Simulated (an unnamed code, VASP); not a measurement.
# WS2 in two plane-wave programs

One calculation is typed for both programs; each brings its own data sets. How far apart do they land? Of the first pair: The structure shown is the start of the unnamed-code relaxation below; VASP solves that cell, so the two are compared at the walk's first step.

Method: plane waves, with VASP 6.6.1 beside it; PBE, in the unnamed code.

## 1. The starting structure

The cell holds 3 atoms: 1 W and 2 S. Cell: a = 3.601 Å, b = 3.601 Å, c = 34.200 Å, α = 90.0°, β = 90.0°, γ = 120.0°. Vacuum lies along c.

## 2. The unnamed code: relaxation, PBE

The unnamed code runs on its default PAW (the set named soft_2) files.

The two programs are compared at the cell with which this relaxation starts, whose forces are those of its first step.

Input file input.yaml:

```yaml
crystal:
  lattice:
    - [3.60135678, 0.0, 0.0]
    - [-1.80067839, 3.1188664596, 0.0]
    - [0.0, 0.0, 34.2]
  atoms:
    - { symbol: W, position: [0.3333333333, 0.6666666667, 0.5] }
    - { symbol: S, position: [0.6666666667, 0.3333333333, 0.5514076807] }
    - { symbol: S, position: [0.6666666667, 0.3333333333, 0.4485923193] }
  periodic: [true, true, false]
kpoints:
  mp_grid: { grid: [6, 6, 1] }
hamiltonian:
  xc: pbe
scf:
  occupations: { method: fermi_dirac, width: 0.02 }
relax:
  f_tol: 0.01
  max_steps: 100
  cell: {}
```

Run with:

```bash
> dft run input.yaml --threads 3 --pin off --max-ram 64512MiB --backend cuda --devices 1 --max-vram 24GiB --events-out ev --progress --plain --runs-dir out
```

Numbers of over 12 decimals in the logs are rounded to 6 here.

The log of the run:

```text
GPUs: using 1 of 1 available (devices: 1).
Engine: dft, x86_64-unknown-linux-gnu
Pseudopotentials: kind: paw
Pseudopotential: W, paw, valence charge 14, recommended cutoff 420 eV (normal), W.paw
Pseudopotential: S, paw, valence charge 6, recommended cutoff 420 eV (normal), S.paw
Functional definition: PBE
  parameter kappa = 0.804
  parameter beta = 0.066725
  exchange = pbe_x(kappa = kappa, mu = beta*pi^2/3)
  correlation = pbe_c(beta = beta)
device memory: the entry about to start is reckoned to put 2.4 GiB on a device that reports 51.5 GiB free (of which the cap on the GPU budget leaves the run 24.0 GiB)
GPU FFT provider: cuFFT
GPU libraries: cuBLAS 13.8.2, cuFFT 12.4.0, cuSOLVER 12.3.4
Crystal: 3 atoms, lattice volume = 384.140 Å³
Basis set: ecut = 420 eV, 7423 PW (Γ), exchange–correlation on 50×50×480 points (8 copies of the dense FFT grid, shifted against one another)
Bands: 17, of which v1, the nominal top of the filled ones, is band 13 counted from 1 (12 counted from 0)
Symmetry: 12 space group operations
Space group: P-6m2 (ITA 187), of the structure as read, at distance tolerance 7.3e-5 Å
k-points: 7 of 36 (time reversal used)
Non-local potential: W, projectors of the file, l = 0: 3, l = 1: 2, l = 2: 2, l = 3: 1
Non-local potential: S, projectors of the file, l = 0: 2, l = 1: 2, l = 2: 2
PAW form: soft (Blöchl's): semilocal exchange-correlation on the pseudo side does not see the compensation charge
PAW one-centre angular grid: W, 590 points (default); XC on 64 Gauss nodes
PAW one-centre angular grid: S, 110 points (default); XC on 64 Gauss nodes
Initial density: superposition of atomic densities (neutral atoms: chi_scale 0, normalization atom), corrected by the library's trained network
Initial wavefunctions: pseudopotential atomic-orbital guess
GPU buffer pool allocated for 150000 grid points (all kernels)
GPU transforms: local potential and band sums: pruned to the plane-wave sphere, on 25×25×240
Functional: x = pbe(κ = 0.804, μ = 0.219515), c = pbe(β = 0.066725)
SCF iter   1: F=—  HF=-12188.915007 eV  |F-HF|=—  |Δ(HF+E_count)|=         —  Δρ=2.63e-3  dr2=6.42e-2  ethr=1.77e-3  ⟨swp⟩=13.4  Hψ=1029  notcnv=0
preconditioner: auto → Resta (q_TF=auto, 1.742 Å⁻¹)  ε∞=2.5  [insulator: Δε(μ)=0.973 eV  Ē_g=6.491 eV  σ=0.020 eV  W_gap=1.00  n_scr=18 (ndim 8)  ℏωp=8.0 eV  f_vac=0.785  D(μ)=0.00/eV (n_scr^D=0)  ε∞_Penn≈2.5  vacuum switching on, ρ_ref=3.1e-3 e/Å³]
SCF iter   2: F=—  HF=-12188.930152 eV  |F-HF|=—  |Δ(HF+E_count)|=   1.51e-2  Δρ=3.28e-3  dr2=1.25e-1  ethr=2.47e-4  ⟨swp⟩=3.7  Hψ=305  notcnv=0
SCF iter   3: F=—  HF=-12188.915680 eV  |F-HF|=—  |Δ(HF+E_count)|=   1.45e-2  Δρ=1.25e-3  dr2=9.22e-3  ethr=2.47e-4  ⟨swp⟩=2.1  Hψ=170  notcnv=0
SCF iter   4: F=—  HF=-12188.918040 eV  |F-HF|=—  |Δ(HF+E_count)|=   2.36e-3  Δρ=4.60e-4  dr2=2.73e-3  ethr=3.55e-5  ⟨swp⟩=3.3  Hψ=272  notcnv=0
SCF iter   5: F=—  HF=-12188.917784 eV  |F-HF|=—  |Δ(HF+E_count)|=   2.56e-4  Δρ=1.81e-4  dr2=3.82e-4  ethr=1.05e-5  ⟨swp⟩=1.9  Hψ=177  notcnv=0
SCF iter   6: F=—  HF=-12188.917775 eV  |F-HF|=—  |Δ(HF+E_count)|=   8.49e-6  Δρ=6.53e-5  dr2=3.61e-5  ethr=1.47e-6  ⟨swp⟩=3.0  Hψ=210  notcnv=0
SCF iter   7: F=—  HF=-12188.917731 eV  |F-HF|=—  |Δ(HF+E_count)|=   4.43e-5  Δρ=3.36e-5  dr2=9.44e-6  ethr=1.39e-7  ⟨swp⟩=2.0  Hψ=187  notcnv=0
SCF iter   8: F=—  HF=-12188.917730 eV  |F-HF|=—  |Δ(HF+E_count)|=   8.29e-7  Δρ=9.58e-6  dr2=3.75e-7  ethr=3.63e-8  ⟨swp⟩=2.7  Hψ=216  notcnv=0
SCF iter   9: F=-12188.917730 eV  HF=-12188.917730 eV  |F-HF|=8.09e-9  |Δ(HF+E_count)|=   1.23e-7  Δρ=1.86e-6  dr2=1.25e-8  ethr=3.85e-10  ⟨swp⟩=7.1  Hψ=566  notcnv=0
SCF 1 converged in 9 iterations: F = -12188.917730 eV  dr2 = 1.25e-8
  greatest PAW one-centre occupation: 1.000 electrons in one spin orbital (limit 2), on the W atom at site 0 (counted from 0), in its partial waves of l = 0
relax step   1: F+E_penalty+E_count = -12188.91772989 eV  Δ(F+E_penalty+E_count) = +0.000e0 eV  max|allowed force component| = 3.552e0 eV/Å  Δτ_max = 0.0000 Å  P = -16.892 N/m  Ω = 384.140 Å³  fix = [c, alpha, beta]  reactions: c -0.000 N/m  (9 SCF iters, dr2 threshold 1.00e-7 eV, accepted)
[...]
relax step   5: F+E_penalty+E_count = -12191.43557025 eV  Δ(F+E_penalty+E_count) = -5.115e-3 eV  max|allowed force component| = 2.378e-3 eV/Å  Δτ_max = 0.0167 Å  P = +0.100 N/m  Ω = 300.557 Å³  energy of the carried Pulay correction = +1.471e-3 eV  fix = [c, alpha, beta]  reactions: c +0.000 N/m  (6 SCF iters, dr2 threshold 3.00e-7 eV, accepted)
[...]
relax step   6: F+E_penalty+E_count = -12191.43559541 eV  Δ(F+E_penalty+E_count) = -2.516e-5 eV  max|allowed force component| = 4.505e-3 eV/Å  Δτ_max = 0.0006 Å  P = -0.022 N/m  Ω = 300.959 Å³  energy of the carried Pulay correction = +1.463e-3 eV  fix = [c, alpha, beta]  reactions: c -0.000 N/m  (5 SCF iters, dr2 threshold 1.36e-8 eV, accepted)
[...]
relax step   7: F+E_penalty+E_count = -12191.43429320 eV  Δ(F+E_penalty+E_count) = +1.302e-3 eV  max|allowed force component| = 4.052e-3 eV/Å  Δτ_max = 0.0000 Å  P = -0.025 N/m  Ω = 300.959 Å³  fix = [c, alpha, beta]  reactions: c -0.000 N/m  stress off target by 2.48e-2 N/m on what of the cell is left free  SCF on the basis re-selected at this cell (its energy is not comparable with the rows above)  (7 SCF iters)
basis re-selected at this cell: Δ(F+E_penalty+E_count) = +1.302e-3 eV, ΔP = -0.003 N/m vs the last step (what re-selecting the basis moved, of the pressure what is left beyond the Pulay correction that the steps carried, after the strain that the cell walked since its last selection, with what the two solves' SCF thresholds leave and, on support functions, any second-order correction that the steps lacked; it is no measure of the basis error at this ecutwfc). The dense FFT grid was sized anew with the basis: this SCF ran on 24×24×240 points, the steps before it on 25×25×240, so part of this shift can come from that change (see relax.cell in the input reference). [rest of the remark cut]
SCF converged after 7 iterations
Free energy (F): -12191.434293 eV
Harris-Foulkes:  -12191.434293 eV  (|F-HF|=1.09e-11)
Internal energy: -12191.434293 eV  (E = F + TS)
E sigma→0 (E₀):  -12191.434293 eV
Fermi energy:    -4.811323 eV
--- Per-component energies (eV) ---
  E_band       = -622.295131
  E_kinetic    = 664.979335
  E_local      = -51033.604023  (includes V_loc(G=0)·N_el)
  E_nonlocal   = 57.244876
  E_hartree    = 25119.199398
  E_xc         = -461.618497
  E_vxc        = -414.291525  (∫ρ·V_xc dr)
  E_paw        = -9763.057429  (= ΣΔE_a)
  E_vpaw       = -135.022397  (= ΣTr[D̂ρ^β])
  E_aug_tail   = -0.000060  (compensation charges beyond the density's cutoff)
  E_ewald      = 23225.422104
  E_smearing   = -0.000000  (= −TS)
  E_closure    = -0.000000  (closes the sum)
  Σ components = -12191.434293   (vs F -12191.434293, Δ=0.00e0)
--- Forces (eV/Å), atoms counted from 1 ---
  atom   1  W      0.00000000    -0.00000000    -0.00000000
  atom   2  S      0.00000000     0.00000000    -0.00405169
  atom   3  S      0.00000000    -0.00000000     0.00405169
  max |Σ_I F_I| component: 9.54e-18 eV/Å
--- 2D stress c σ (N/m, compression-positive) ---
       -0.024836      -0.000000       0.000000
       -0.000000      -0.024836       0.000000
        0.000000       0.000000      -0.000000
  P = ½ c Tr σ = -0.0248 N/m
--- Band table (eV; the first three rows and the last of 7) ---
  k-point 0: bands = [... 9 lower, -7.8145, -7.3313, -7.3313, -5.7559, -2.8444, -2.8444, -2.6957, -2.6957]
  k-point 1: bands = [... 9 lower, -8.1370, -7.9249, -7.1151, -6.0771, -3.3615, -3.0146, -2.9290, -2.1473]
  k-point 2: bands = [... 9 lower, -8.7721, -7.6230, -7.3253, -6.9020, -3.1666, -3.1339, -2.1011, -1.2778]
  k-point 6: bands = [... 9 lower, -9.5886, -8.9419, -8.0781, -5.7159, -3.9080, -2.3794, -1.7069, -0.2310]
--- Relaxed structure (6 steps of the walk, 6 accepted, 1 SCFs on fresh bases) ---
  F+E_penalty+E_count = -12191.43429320 eV   max|allowed force component| = 4.052e-3 eV/Å   (the final SCF, on the basis selected at the relaxed cell)
  cell:  # Å, volume = 300.9590 Å³
    - [3.187684, 0, 0]
    - [-1.593842, 2.760615, 0]
    - [0, 0, 34.2]
  atoms:
    - { symbol: W, position: [0.333333, 0.666667, 0.500000] }
    - { symbol: S, position: [0.666667, 0.333333, 0.545950] }
    - { symbol: S, position: [0.666667, 0.333333, 0.454050] }
```

Run time: 34 s. Hardware: 1 × NVIDIA H100 80GB HBM3 (shared by up to 3 runs) with 3 threads of AMD EPYC 7R13 (Zen 3), shared host.

Reading the cycles: dr2 is the Hartree energy of the density residual (eV), the measure of convergence; HF is the Harris–Foulkes estimate of the energy, which meets the free energy F at convergence.

## 3. VASP: single point, PBE, start cell, pair 1

The same cell, functional, mesh and smearing now go to VASP, with its own data sets.

Lines of VASP's logs that name or quote its potential files are left out.

Input file INCAR:

```
SYSTEM = WS2
PREC = Accurate
ENCUT = 520
EDIFF = 1E-06
NELM = 120
ISMEAR = -1
SIGMA = 0.02
LREAL = .FALSE.
ALGO = Normal
GGA = PE
NBANDS = 15
LASPH = .TRUE.
LORBIT = 11
LWAVE = .FALSE.
LCHARG = .FALSE.
ISIF = 2
LDIPOL = .TRUE.
IDIPOL = 3
DIPOL = 0.5 0.5 0.5
LVHAR = .TRUE.
GGA_COMPAT = .FALSE.
EFERMI = MIDGAP
NELMDL = -8
```

Input file POSCAR:

```
WS2
1.0
    3.6013570000      0.0000000000      0.0000000000
   -1.8006780000      3.1188660000      0.0000000000
    0.0000000000      0.0000000000     34.2000000000
W S
1 2
Direct
    0.3333332408      0.6666666667      0.5000000000
    0.6666665741      0.3333333334      0.5514076901
    0.6666665741      0.3333333334      0.4485923099
```

Input file KPOINTS:

```
Automatic mesh
0
Gamma
6 6 1
0 0 0
```

PAW data sets: W and S (PBE family, release 64).

Run with:

```bash
> mpirun -np 1 vasp_std
```

The log of the run:

```text
[banner, memory and clock lines left out]
running    1 mpi-ranks, on    1 nodes
 distrk:  each k-point on    1 cores,    1 groups
 distr:  one band on    1 cores,    1 groups

 POSCAR found type information on POSCAR W S
 POSCAR found :  2 types and       3 ions
 LDA part: xc-table for (Slater+PW92), standard interpolation
 POSCAR, INCAR and KPOINTS ok, starting setup
 FFT: planning ... GRIDC
 FFT: planning ... GRID_SOFT
 FFT: planning ... GRID
 WAVECAR not read
 entering main loop
       N       E                     dE             d eps       ncg     rms          rms(c)
DAV:   1     0.127710898237E+03    0.12771E+03   -0.50798E+03   210   0.799E+02
DAV:   2    -0.259352012208E+01   -0.13030E+03   -0.12081E+03   397   0.134E+02
DAV:   3    -0.232820512055E+02   -0.20689E+02   -0.20501E+02   294   0.703E+01
DAV:   4    -0.238337971090E+02   -0.55175E+00   -0.54806E+00   288   0.146E+01
DAV:   5    -0.238461733025E+02   -0.12376E-01   -0.12370E-01   273   0.218E+00
DAV:   6    -0.238466744216E+02   -0.50112E-03   -0.50109E-03   280   0.466E-01
DAV:   7    -0.238467003109E+02   -0.25889E-04   -0.25888E-04   287   0.105E-01
DAV:   8    -0.238467017781E+02   -0.14672E-05   -0.14671E-05   288   0.254E-02    0.140E+01
DAV:   9    -0.220483473032E+02    0.17984E+01   -0.89708E+00   305   0.196E+01    0.776E+00
DAV:  10    -0.213694208616E+02    0.67893E+00   -0.34643E+00   299   0.155E+01    0.472E+00
DAV:  11    -0.211139426801E+02    0.25548E+00   -0.61001E-01   252   0.586E+00    0.906E-01
DAV:  12    -0.211155744406E+02   -0.16318E-02   -0.56333E-02   245   0.168E+00    0.450E-01
DAV:  13    -0.211117214042E+02    0.38530E-02   -0.47163E-03   281   0.513E-01    0.230E-01
DAV:  14    -0.211106870539E+02    0.10344E-02   -0.24015E-03   259   0.284E-01    0.938E-02
[...]
DAV:  19    -0.211106871552E+02   -0.42303E-04   -0.62301E-06   266   0.163E-02    0.850E-03
DAV:  20    -0.211107349467E+02   -0.47792E-04   -0.33540E-06   238   0.777E-03    0.400E-03
DAV:  21    -0.211107551407E+02   -0.20194E-04   -0.31100E-07   211   0.238E-03    0.243E-03
DAV:  22    -0.211107727215E+02   -0.17581E-04   -0.48933E-07   205   0.266E-03    0.755E-04
DAV:  23    -0.211107798166E+02   -0.70950E-05   -0.99328E-08   203   0.125E-03    0.391E-04
DAV:  24    -0.211107823707E+02   -0.25541E-05   -0.71649E-08   189   0.852E-04    0.277E-04
DAV:  25    -0.211107842923E+02   -0.19216E-05   -0.41722E-08   196   0.831E-04    0.367E-04
DAV:  26    -0.211107849428E+02   -0.65056E-06   -0.13323E-08   182   0.469E-04
   1 F= -.21110785E+02 E0= -.21110785E+02  d E =-.130520E-11
```

Parts of OUTCAR (step 3):

```text
ion  position               nearest neighbor table
   1  0.333  0.667  0.500-   2 2.72   3 2.72   2 2.72   3 2.72   2 2.72   3 2.72
   2  0.667  0.333  0.551-   1 2.72   1 2.72   1 2.72
   3  0.667  0.333  0.449-   1 2.72   1 2.72   1 2.72

  LATTYP: Found a hexagonal cell.
 ALAT       =     3.6013570000
 C/A-ratio  =     9.4964203771

 Subroutine GETGRP returns: Found 12 space group operations
 (whereof 12 operations were pure point group operations)

The static configuration has the point symmetry D_3h.

 Found      7 irreducible k-points:

   k-points           NKPTS =      7   k-points in BZ     NKDIM =      7   number of bands    NBANDS=     15

   dimension x,y,z NGX =    28 NGY =   28 NGZ =  256
   dimension x,y,z NGXF=    56 NGYF=   56 NGZF=  512

   ENCUT  =  520.0 eV  38.22 Ry    6.18 a.u.   6.70  6.70 63.59*2*pi/ulx,y,z

   NELECT =      18.0000    total number of electrons

 k-points in reciprocal lattice and weights: Automatic mesh
   0.00000000  0.00000000  0.00000000       0.028
   0.16666667  0.00000000  0.00000000       0.167
   0.33333333  0.00000000  0.00000000       0.167
   0.50000000 -0.00000000  0.00000000       0.083
   0.16666667  0.16666667  0.00000000       0.167
   0.33333333  0.16666667  0.00000000       0.333
   0.33333333  0.33333333  0.00000000       0.056

 dipolmoment           0.000000      0.000000      0.000000 electrons x Angstroem

 average (electrostatic) potential at core
       1 -50.9503       2 -95.6179       3 -95.6179

 E-fermi :  -3.7274

 k-point     1 :       0.0000    0.0000    0.0000
  band No.  band energies     occupation
    ...
      5      -6.2478      2.00000
      6      -5.8036      2.00000
      7      -5.5592      2.00000
      8      -5.5592      2.00000
      9      -4.2276      2.00000
     10      -2.5397      0.00000
     11      -2.5397      0.00000
     12      -2.4295      0.00000
     13      -2.4295      0.00000
     14      -0.9769      0.00000
    ...

 k-point     2 :       0.1667    0.0000    0.0000
  band No.  band energies     occupation
    ...
      5      -6.4399      2.00000
      6      -6.0379      2.00000
      7      -5.9131      2.00000
      8      -5.5142      2.00000
      9      -4.4916      2.00000
     10      -2.7322      0.00000
     11      -2.6844      0.00000
     12      -2.5060      0.00000
     13      -2.0769      0.00000
     14      -0.0201      0.00000
    ...

 k-point     3 :       0.3333    0.0000    0.0000
  band No.  band energies     occupation
    ...
      5      -7.3793      2.00000
      6      -6.4497      2.00000
      7      -5.8645      2.00000
      8      -5.6398      2.00000
      9      -4.9066      2.00000
     10      -2.7919      0.00000
     11      -2.6147      0.00000
     12      -1.9593      0.00000
     13      -1.5916      0.00000
     14       0.5202      0.00000
    ...

  Total      -12.0552826    -12.0552776    -12.7712017     -0.0000019      0.0000000      0.0000000
  in kB      -50.2804297    -50.2804088    -53.2664006     -0.0000081      0.0000000      0.0000000
  external PRESSURE =     -51.2757464 kB  Pullay stress =       0.0000000 kB

  energy-cutoff  :      520.00
  volume of cell :      384.14
      direct lattice vectors                 reciprocal lattice vectors
     3.601357000  0.000000000  0.000000000     0.277673110  0.160314634  0.000000000
    -1.800678000  3.118866000  0.000000000     0.000000000  0.320629357  0.000000000
     0.000000000  0.000000000 34.200000000     0.000000000  0.000000000  0.029239766

 POSITION                                       TOTAL-FORCE (eV/Angst)
 -----------------------------------------------------------------------------------
      0.00000      2.07924     17.10000        -0.000000      0.000000      0.000000
      1.80068      1.03962     18.85814         0.000000     -0.000000     -3.625917
      1.80068      1.03962     15.34186         0.000000     -0.000000      3.625917
 -----------------------------------------------------------------------------------
    total drift:                                0.000388      0.000002      0.000000

  FREE ENERGIE OF THE ION-ELECTRON SYSTEM (eV)
  ---------------------------------------------------
  free  energy   TOTEN  =       -21.1107849428 eV

  energy  without entropy=      -21.1107849428  energy(sigma->0) =      -21.11078494

 vacuum level on the upper side and lower side of the slab         1.639         1.639

 total charge
# of ion       s       p       d       tot
------------------------------------------
    1        0.428   0.376   3.618   4.422
    2        1.367   2.198   0.000   3.565
    3        1.367   2.198   0.000   3.565
--------------------------------------------------
tot          3.162   4.772   3.618  11.552

[... 3 further parts left out ...]
```

(Continued in part 2 of 2.)

[Lines on the potential files, build, host, timing and source positions are cut from VASP's logs without a mark.]

[Logs are printed without paths, hosts, clocks, repeated set-up lines and the standing remarks that a program may print on its own settings, such as how far it seeks lower states.]

[Hosts, paths, dates, database ids (printed as entryN), source tags and the programs' standing remarks are cut or masked in the printed files.]

[VASP runs that did not converge can be left out without a line of their own.]
